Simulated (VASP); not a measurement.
Given:

```xyz
3
Lattice="1.6821 0.9711 5.7726 -1.6821 0.9711 5.7726 0.0000 -1.9423 5.7726" Properties=species:S:1:pos:R:3 pbc="T T T"
Fe     0.0000     0.0000     0.0000
Cl     0.0000     0.0000    12.9397
Cl     0.0000     0.0000     4.3781
```

Method: LDA (Ceperley-Alder, Perdew-Zunger), VASP's LDA PAW potentials (set 64) (plane waves; VASP). Run with 400 eV cut-off, Gaussian smearing of 0.050 eV, potentials Fe Cl.

The run has a spin-polarised start. Other spin orders were not tried in this run.

Q: Give the spin-up energies of bands 3 to 15 at the high-symmetry points, in eV from the Fermi level.

A: 
| band | Γ | T | H2 | L | S0 | F |
|---|---|---|---|---|---|---|
| 3 | -6.97 | -6.04 | -6.28 | -6.87 | -6.26 | -7.13 |
| 4 | -5.05 | -5.02 | -6.07 | -5.93 | -5.94 | -6.19 |
| 5 | -5.05 | -5.02 | -5.72 | -5.28 | -5.87 | -4.93 |
| 6 | -2.98 | -4.28 | -5.13 | -5.01 | -5.08 | -4.78 |
| 7 | -2.98 | -2.98 | -4.69 | -4.29 | -4.73 | -4.00 |
| 8 | -2.68 | -2.98 | -4.41 | -3.67 | -4.46 | -3.85 |
| 9 | -2.63 | -2.58 | -2.68 | -3.02 | -2.68 | -3.12 |
| 10 | -2.48 | -2.58 | -2.39 | -2.66 | -2.37 | -2.66 |
| 11 | -2.48 | -2.44 | -2.36 | -2.36 | -2.36 | -2.39 |
| 12 | -0.57 | -0.50 | -1.06 | -0.90 | -1.07 | -0.54 |
| 13 | -0.57 | -0.50 | -0.96 | -0.73 | -0.97 | -0.46 |
| 14 | 3.62 | 5.17 | 5.41 | 5.11 | 5.39 | 3.87 |
| 15 | 5.07 | 5.28 | 6.22 | 5.86 | 6.58 | 4.94 |

Q: Give the spin-down energies of bands 3 to 15 at the high-symmetry points, in eV from the Fermi level.

A: 
| band | Γ | T | H2 | L | S0 | F |
|---|---|---|---|---|---|---|
| 3 | -6.56 | -5.50 | -5.90 | -6.43 | -5.88 | -6.72 |
| 4 | -3.80 | -4.07 | -5.64 | -5.68 | -5.48 | -5.94 |
| 5 | -3.80 | -3.75 | -5.22 | -4.44 | -5.42 | -3.80 |
| 6 | -2.44 | -3.75 | -4.63 | -4.03 | -4.62 | -3.74 |
| 7 | -2.23 | -2.33 | -3.88 | -3.94 | -3.90 | -3.74 |
| 8 | -2.23 | -2.33 | -3.78 | -3.40 | -3.80 | -3.58 |
| 9 | -0.24 | -0.24 | 0.18 | -0.52 | 0.19 | -0.69 |
| 10 | -0.24 | -0.24 | 0.28 | 0.36 | 0.32 | 0.36 |
| 11 | 0.05 | 0.14 | 0.38 | 0.57 | 0.35 | 0.57 |
| 12 | 1.54 | 1.59 | 1.48 | 1.54 | 1.46 | 1.69 |
| 13 | 1.54 | 1.59 | 1.54 | 1.75 | 1.55 | 2.01 |
| 14 | 4.02 | 5.56 | 6.08 | 5.81 | 6.02 | 4.41 |
| 15 | 5.34 | 5.66 | 6.63 | 6.14 | 7.07 | 5.20 |

It has no gap at this level: it comes out as a metal or semimetal.

The structure comes from a computed database's FeCl2 entry (R-3m); how it stands against other phases isn't given here. It was relaxed first, which changed the volume by -14 %.
